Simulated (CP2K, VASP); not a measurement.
An input for CP2K (PBEsol, GPW, DZVP-MOLOPT-PBE-GTH basis, GTH-PBE potentials (POTENTIAL_UZH)):

```
&GLOBAL
  PROJECT bulk
  RUN_TYPE ENERGY_FORCE
  PRINT_LEVEL MEDIUM
&END GLOBAL
&FORCE_EVAL
  METHOD Quickstep
  STRESS_TENSOR ANALYTICAL
  &DFT
    BASIS_SET_FILE_NAME BASIS_MOLOPT_UZH
    POTENTIAL_FILE_NAME POTENTIAL_UZH
    &QS
      METHOD GPW
      EPS_DEFAULT 1E-11
    &END QS
    &MGRID
      CUTOFF 500
      REL_CUTOFF 50
      NGRIDS 5
    &END MGRID
    &SCF
      SCF_GUESS ATOMIC
      EPS_SCF 1E-7
      MAX_SCF 100
      ADDED_MOS 8
      &DIAGONALIZATION
        ALGORITHM STANDARD
      &END DIAGONALIZATION
      &MIXING
        METHOD BROYDEN_MIXING
        ALPHA 0.2
        NBUFFER 10
      &END MIXING
    &END SCF
    &KPOINTS
      SCHEME MONKHORST-PACK 8 8 8
      GAMMA_CENTERED T
    &END KPOINTS
    &XC
      &XC_FUNCTIONAL
        &PBE
          PARAMETRIZATION PBESOL
        &END PBE
      &END XC_FUNCTIONAL
    &END XC
    &PRINT
      &MO
        EIGENVALUES T
        OCCUPATION_NUMBERS T
        NDIGITS 8
        FILENAME mo
        &EACH
          QS_SCF 0
        &END EACH
        ADD_LAST NUMERIC
      &END MO
      &MULLIKEN ON
      &END MULLIKEN
    &END PRINT
  &END DFT
  &SUBSYS
    &CELL
      A 4.01297000 0.00000000 0.00000000
      B 0.00000000 4.01297000 0.00000000
      C 0.00000000 0.00000000 4.11029000
      PERIODIC XYZ
    &END CELL
    &COORD
      SCALED
      K        0.50000000     0.50000000     0.49995000
      Nb       0.00000000     0.00000000     0.01492000
      O        0.50000000     0.00000000     0.97414000
      O        0.00000000     0.50000000     0.97414000
      O        0.00000000     0.00000000     0.47165000
    &END COORD
    &KIND K
      BASIS_SET DZVP-MOLOPT-PBE-GTH-q9
      POTENTIAL GTH-PBE-q9
    &END KIND
    &KIND Nb
      BASIS_SET DZVP-MOLOPT-PBE-GTH-q13
      POTENTIAL GTH-PBE-q13
    &END KIND
    &KIND O
      BASIS_SET DZVP-MOLOPT-PBE-GTH-q6
      POTENTIAL GTH-PBE-q6
    &END KIND
  &END SUBSYS
  &PRINT
    &FORCES ON
    &END FORCES
    &STRESS_TENSOR ON
    &END STRESS_TENSOR
  &END PRINT
&END FORCE_EVAL
```

### Question
Translate it to VASP.

### Answer
One set of files that does it:

File KPOINTS:
```
Automatic mesh
0
Gamma
8 8 8
0 0 0
```

### POSCAR
```
KNbO3
8.220580
  0.4881614193   0.0000000000   0.0000000000
  0.0000000000   0.4881614193   0.0000000000
  0.0000000000   0.0000000000   0.5000000000
K Nb O
1 1 3
direct
  0.5000000000   0.5000000000   0.4999500000
  0.0000000000   0.0000000000   0.0149200000
  0.5000000000   0.0000000000   0.9741400000
  0.0000000000   0.5000000000   0.9741400000
  0.0000000000   0.0000000000   0.4716500000
```

### INCAR
```
ISIF = 2   # forces and stress, cell fixed
LMAXMIX = 4   # l cut-off of mixed one-centre charges
ISMEAR = 0
SYSTEM = KNbO3
EDIFF = 1E-6   # SCF stop (eV)
LCHARG = F
SIGMA = 0.01   # width (eV)
ENCUT = 400   # plane-wave cut-off (eV)
LASPH = T
LWAVE = F
PREC = Accurate
NELM = 100   # most electronic steps
GGA = PS   # PBEsol
ALGO = Normal
LREAL = F
```

POTCAR, in this order: K_sv Nb_sv O (PBE.64 set). Program: vasp_std.

Both are inputs of real runs that ended normally. What can't carry over is the choice of potentials or basis and its cut-off, and each code's defaults.

Fixed occupations appear in VASP as a very narrow Gaussian smearing.

The structure comes from a computed database's KNbO3 entry (P4mm); how it stands against other phases isn't given here. The cell was not relaxed at this level, and it may have been scaled.
